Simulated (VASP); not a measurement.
OSZICAR of a VASP run on Al$_{3}$V (space group I4/mmm):

**OSZICAR**
```
       N       E                     dE             d eps       ncg     rms          rms(c)
DAV:   1     0.122914816217E+03    0.12291E+03   -0.10137E+04  3100   0.132E+03
DAV:   2    -0.195129309839E+02   -0.14243E+03   -0.14113E+03  3130   0.346E+02
DAV:   3    -0.252594263717E+02   -0.57465E+01   -0.56282E+01  4215   0.608E+01
DAV:   4    -0.253068740578E+02   -0.47448E-01   -0.47353E-01  3377   0.691E+00
DAV:   5    -0.253077563226E+02   -0.88226E-03   -0.88224E-03  4325   0.987E-01    0.222E+01
DAV:   6    -0.260904902759E+02   -0.78273E+00   -0.70045E+01  4025   0.612E+01    0.163E+01
DAV:   7    -0.229820295024E+02    0.31085E+01   -0.38028E+01  3910   0.501E+01    0.757E+00
DAV:   8    -0.228044720194E+02    0.17756E+00   -0.20258E+00  3544   0.120E+01    0.649E-01
DAV:   9    -0.228018010361E+02    0.26710E-02   -0.23955E-02  3641   0.145E+00    0.314E-01
DAV:  10    -0.228011136705E+02    0.68737E-03   -0.55489E-03  3930   0.605E-01    0.925E-02
DAV:  11    -0.228010396784E+02    0.73992E-04   -0.67142E-04  3655   0.168E-01    0.274E-02
DAV:  12    -0.228010386236E+02    0.10549E-05   -0.17398E-05  3781   0.351E-02    0.173E-02
DAV:  13    -0.228010367278E+02    0.18958E-05   -0.91884E-06  3780   0.208E-02    0.649E-03
DAV:  14    -0.228010366222E+02    0.10561E-06   -0.10801E-06  3746   0.102E-02    0.149E-03
DAV:  15    -0.228010365650E+02    0.57221E-07   -0.13875E-07  1936   0.310E-03
   1 F= -.17899345E+02 E0= -.17899508E+02  d E =-.178993E+02
       N       E                     dE             d eps       ncg     rms          rms(c)
DAV:   1    -0.227960332345E+02    0.50034E-02   -0.10558E-02  3711   0.135E+00    0.265E-01
DAV:   2    -0.227964889987E+02   -0.45576E-03   -0.20952E-02  3923   0.116E+00    0.300E-01
DAV:   3    -0.227954485823E+02    0.10404E-02   -0.75786E-03  3846   0.669E-01    0.275E-02
DAV:   4    -0.227954409516E+02    0.76307E-05   -0.84910E-05  3228   0.825E-02    0.802E-03
DAV:   5    -0.227954408941E+02    0.57511E-07   -0.49071E-06  4034   0.194E-02    0.626E-03
DAV:   6    -0.227954408949E+02   -0.83537E-09   -0.72337E-07  3745   0.841E-03
   2 F= -.17899351E+02 E0= -.17899514E+02  d E =-.613911E-05
       N       E                     dE             d eps       ncg     rms          rms(c)
DAV:   1    -0.227979557653E+02   -0.25149E-02   -0.19297E-03  3704   0.579E-01    0.114E-01
DAV:   2    -0.227980390055E+02   -0.83240E-04   -0.38750E-03  3916   0.499E-01    0.129E-01
DAV:   3    -0.227978478026E+02    0.19120E-03   -0.13902E-03  3846   0.286E-01    0.116E-02
DAV:   4    -0.227978462176E+02    0.15850E-05   -0.15190E-05  3228   0.344E-02    0.347E-03
DAV:   5    -0.227978459999E+02    0.21768E-06   -0.10740E-06  3965   0.907E-03    0.275E-03
DAV:   6    -0.227978459114E+02    0.88530E-07   -0.13391E-07  1999   0.381E-03
   3 F= -.17899361E+02 E0= -.17899523E+02  d E =-.155989E-04
```

Question: Which electronic solver shows in the log?

Answer: It is blocked Davidson (ALGO = Normal, or the opening steps of other solvers). The INCAR had ALGO = Normal.

Question: How was spin treated?

Answer: Without spin polarisation: there is no mag entry.

Question: Can the final energy be trusted as converged?

Answer: The run converged. It stopped with EDIFF = 1E-7, NELM = 100, NSW = 40 and EDIFFG = -0.01 after 3 ionic steps (PBEsol GGA, plane waves, VASP's PBE PAW potentials (set 64)).

The structure comes from a computed database's Al3V entry (I4/mmm); how it stands against other phases isn't given here. This run relaxes it under an external pressure of 15 GPa. Symmetry was kept, so distortions that lower it aren't found. The run is not spin-polarised, so no magnetic state was tried.
